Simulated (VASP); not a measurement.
Level of theory: PBE GGA, VASP's PBE PAW potentials (set 64) (plane waves; VASP 6.6.1).

VASP input:

POSCAR:
```
Ir16
1
    5.4755939291     0.0000000000     0.0000000000
    0.0000000000     5.4755939291     0.0000000000
    0.0000000000     0.0000000000    19.9237900997
Ir
16
Direct
  0.2500000000   0.2500000000   0.3581967777
  0.7500000000   0.2500000000   0.3581967777
  0.2500000000   0.7500000000   0.3581967777
  0.7500000000   0.7500000000   0.3581967777
  0.0000000000   0.0000000000   0.4499819097
  0.5000000000   0.0000000000   0.4499819097
  0.0000000000   0.5000000000   0.4499819097
  0.5000000000   0.5000000000   0.4499819097
  0.2500000000   0.2500000000   0.5500180903
  0.7500000000   0.2500000000   0.5500180903
  0.2500000000   0.7500000000   0.5500180903
  0.7500000000   0.7500000000   0.5500180903
  0.0000000000   0.0000000000   0.6418032223
  0.5000000000   0.0000000000   0.6418032223
  0.0000000000   0.5000000000   0.6418032223
  0.5000000000   0.5000000000   0.6418032223
```

INCAR:
```
# general
SYSTEM   =  Ir16
PREC     =  Normal
ENCUT    =  400
LREAL    =  .False.
LASPH    =  .True.

# electronic loop
EDIFF    =  1E-6
NELM     =  100
NELMIN   =  4
ALGO     =  Normal
LMAXMIX  =  6

# smearing
ISMEAR   =  1
SIGMA    =  0.1

# functional
GGA      =  PE

# output
LWAVE    =  .False.
LCHARG   =  .False.
LORBIT   =  11
LVHAR    =  .True.

# other
LDIPOL   =  .True.
IDIPOL   =  3
DIPOL    =  0.5 0.5 0.5
```

KPOINTS:
```
Automatic mesh
0
Gamma
5 5 1
0 0 0
```

POTCAR, in this order: Ir (PBE.64 set). Program: vasp_std. Read from the step before: WAVECAR.

Output of the run:

OUTCAR:
```
 ion  position               nearest neighbor table
   1  0.250  0.250  0.358-   5 2.66   6 2.66   7 2.66   8 2.66   2 2.74   3 2.74   3 2.74   2 2.74
  LATTYP: Found a simple tetragonal cell.
 ALAT       =     5.4755939291
 C/A-ratio  =     3.6386536982
 Subroutine PRICEL returns following result:
  LATTYP: Found a simple tetragonal cell.
 ALAT       =     2.7377969645
 C/A-ratio  =     7.2773073963
 Subroutine GETGRP returns: Found 16 space group operations
The static configuration has the point symmetry C_4v.
 The point group associated with its full space group is D_4h.
The dynamic configuration has the point symmetry C_4v.
 Subroutine INISYM returns: Found 16 space group operations
 Subroutine IBZKPT returns following result:
 Found      6 irreducible k-points:

 Following reciprocal coordinates:
            Coordinates               Weight
  0.000000  0.000000  0.000000      1.000000
  0.200000  0.000000  0.000000      4.000000
  0.400000  0.000000  0.000000      4.000000
  0.200000  0.200000  0.000000      4.000000
  0.400000  0.200000  0.000000      8.000000
  0.400000  0.400000  0.000000      4.000000
   k-points           NKPTS =      6   k-points in BZ     NKDIM =      6   number of bands    NBANDS=     86
   number of dos      NEDOS =    301   number of ions     NIONS =     16
   total plane-waves  NPLWV =  76832
   dimension x,y,z NGX =    28 NGY =   28 NGZ =   98
   dimension x,y,z NGXF=    56 NGYF=   56 NGZF=  196
   ions per type =              16
   PREC   = normal    normal or accurate (medium, high low for compatibility)
   ISTART =      1    job   : 0-new  1-cont  2-samecut
   ICHARG =      0    charge: 1-file 2-atom 10-const
   ISPIN  =      1    spin polarized calculation?
   LNONCOLLINEAR =      F non collinear calculations
   LSORBIT =      F    spin-orbit coupling
   INIWAV =      1    electr: 0-lowe 1-rand  2-diag
   ENCUT  =  400.0 eV  29.40 Ry    5.42 a.u.   8.93  8.93 32.49*2*pi/ulx,y,z
   NELM   =    100;   NELMIN=  4; NELMDL=  0     # of ELM steps
   EDIFF  = 0.1E-05   stopping-criterion for ELM
   LREAL  =      F    real-space projection
   NLSPLINE    = F    spline interpolate recip. space projectors
   LMAXMIX     =    6 max onsite mixed and CHGCAR
   VOSKOWN=      0    Vosko Wilk Nusair interpolation
   EDIFFG = 0.1E-04   stopping-criterion for IOM
   NSW    =      0    number of steps for IOM
   NBLOCK =      1;   KBLOCK =      1    inner block; outer block
   IBRION =     -1    ionic relax: 0-MD 1-quasi-New 2-CG
   NFREE  =      0    steps in history (QN), initial steepest desc. (CG)
   ISIF   =      2    stress and relaxation
   ISYM   =      2    0-nonsym 1-usesym 2-fastsym
   TEIN   =    0.0    initial temperature
   TEBEG  =    0.0;   TEEND  =   0.0 temperature during run
   SMASS  =  -3.00    Nose mass-parameter (am)
   PSTRESS=    0.0 pullay stress
   NELECT =     144.0000    total number of electrons
   EFERMI =   0.00;   METHOD = LEGACY
   ISMEAR =     1;   SIGMA  =   0.10  broadening in eV -4-tet -1-fermi 0-gaus
   IALGO  =     38    algorithm
   LDIAG  =      T    sub-space diagonalisation (order eigenvalues)
   IMIX   =      4    mixing-type and parameters
     AMIX     =   0.40;   BMIX     =  1.00
     AMIX_MAG =   1.60;   BMIX_MAG =  1.00
     AMIN     =   0.10
   GGA     = PE    functional components
   VOSKOWN =     0    Vosko Wilk Nusair interpolation
   LHFCALC =     F    Hartree Fock is set to
   LHFONE  =     F    Hartree Fock one center treatment
   AEXX    =    0.0000 exact exchange contribution
   IVDW    =     0    specifies the selected vdW correction
   LEPSILON=     F    determine dielectric tensor
   LRPA    =     F    only Hartree local field effects (RPA)
  energy-cutoff  :      400.00
  volume of cell :      597.36
...
```

### OSZICAR
```
       N       E                     dE             d eps       ncg     rms          rms(c)
DAV:   1    -0.130682272950E+03   -0.13068E+03   -0.58671E-03  1744   0.421E-01    0.332E-01
DAV:   2    -0.130696323453E+03   -0.14051E-01   -0.68973E-02  1816   0.172E+00    0.114E+00
DAV:   3    -0.130680349457E+03    0.15974E-01   -0.34421E-02  1868   0.131E+00    0.548E-02
DAV:   4    -0.130680449054E+03   -0.99597E-04   -0.12790E-03  1320   0.128E-01    0.271E-02
DAV:   5    -0.130680451187E+03   -0.21336E-05   -0.51081E-05  1390   0.393E-02    0.116E-02
DAV:   6    -0.130680453096E+03   -0.19085E-05   -0.29144E-06   898   0.750E-03    0.100E-02
DAV:   7    -0.130680459657E+03   -0.65608E-05   -0.94459E-07   578   0.564E-03    0.673E-03
DAV:   8    -0.130680463122E+03   -0.34658E-05   -0.65841E-07   548   0.611E-03    0.223E-03
DAV:   9    -0.130680465433E+03   -0.23104E-05   -0.55800E-07   536   0.225E-03    0.188E-03
DAV:  10    -0.130680466419E+03   -0.98613E-06   -0.13261E-07   534   0.165E-03
   1 F= -.13068047E+03 E0= -.13068095E+03  d E =0.144002E-02
```

File OUTCAR:
```
------------------------ aborting loop because EDIFF is reached ----------------------------------------
  FORCE on cell =-STRESS in cart. coord.  units (eV):
  Direction    XX          YY          ZZ          XY          YZ          ZX
  --------------------------------------------------------------------------------------
  Total      -12.2167295    -12.2167295     -0.1844504      0.0000000      0.0000000     -0.0000000
  in kB      -32.7665802    -32.7665802     -0.4947159      0.0000000      0.0000000     -0.0000000
  external PRESSURE =     -22.0092921 kB  Pullay stress =       0.0000000 kB
  volume of cell :      597.36
      direct lattice vectors                 reciprocal lattice vectors
     5.475593929  0.000000000  0.000000000     0.182628590  0.000000000  0.000000000
     0.000000000  5.475593929  0.000000000     0.000000000  0.182628590  0.000000000
     0.000000000  0.000000000 19.923790100     0.000000000  0.000000000  0.050191254
 POSITION                                       TOTAL-FORCE (eV/Angst)
 -----------------------------------------------------------------------------------
      1.36890      1.36890      7.13664         0.000000      0.000000      0.006123
      4.10670      1.36890      7.13664        -0.000000      0.000000      0.006123
      1.36890      4.10670      7.13664        -0.000000     -0.000000      0.006123
      4.10670      4.10670      7.13664        -0.000000     -0.000000      0.006123
      0.00000      0.00000      8.96535         0.000000     -0.000000      0.003104
      2.73780      0.00000      8.96535        -0.000000      0.000000      0.003104
      0.00000      2.73780      8.96535         0.000000     -0.000000      0.003104
      2.73780      2.73780      8.96535        -0.000000     -0.000000      0.003104
      1.36890      1.36890     10.95844         0.000000      0.000000     -0.003104
      4.10670      1.36890     10.95844        -0.000000      0.000000     -0.003104
      1.36890      4.10670     10.95844        -0.000000     -0.000000     -0.003104
      4.10670      4.10670     10.95844        -0.000000      0.000000     -0.003104
      0.00000      0.00000     12.78715         0.000000      0.000000     -0.006123
      2.73780      0.00000     12.78715        -0.000000      0.000000     -0.006123
      0.00000      2.73780     12.78715         0.000000     -0.000000     -0.006123
      2.73780      2.73780     12.78715        -0.000000     -0.000000     -0.006123
 -----------------------------------------------------------------------------------
    total drift:                                0.000000      0.000000     -0.000000
  FREE ENERGIE OF THE ION-ELECTRON SYSTEM (eV)
  ---------------------------------------------------
  free  energy   TOTEN  =      -130.6804664188 eV

  energy  without entropy=     -130.6819064387  energy(sigma->0) =     -130.68094643

 total charge

# of ion       s       p       d       tot
------------------------------------------
    1        0.653   0.517   6.939   8.110
    2        0.653   0.517   6.939   8.110
    3        0.653   0.517   6.939   8.110
    4        0.653   0.517   6.939   8.110
    5        0.665   0.717   6.940   8.322
    6        0.665   0.717   6.940   8.322
    7        0.665   0.717   6.940   8.322
    8        0.665   0.717   6.940   8.322
    9        0.665   0.717   6.940   8.322
   10        0.665   0.717   6.940   8.322
   11        0.665   0.717   6.940   8.322
   12        0.665   0.717   6.940   8.322
   13        0.653   0.517   6.939   8.110
   14        0.653   0.517   6.939   8.110
   15        0.653   0.517   6.939   8.110
   16        0.653   0.517   6.939   8.110
--------------------------------------------------
tot         10.551   9.872 111.033 131.455
```
(Selected blocks of OUTCAR.)

The cell is a thin slab with vacuum, built from Ir (fcc): (100) face.
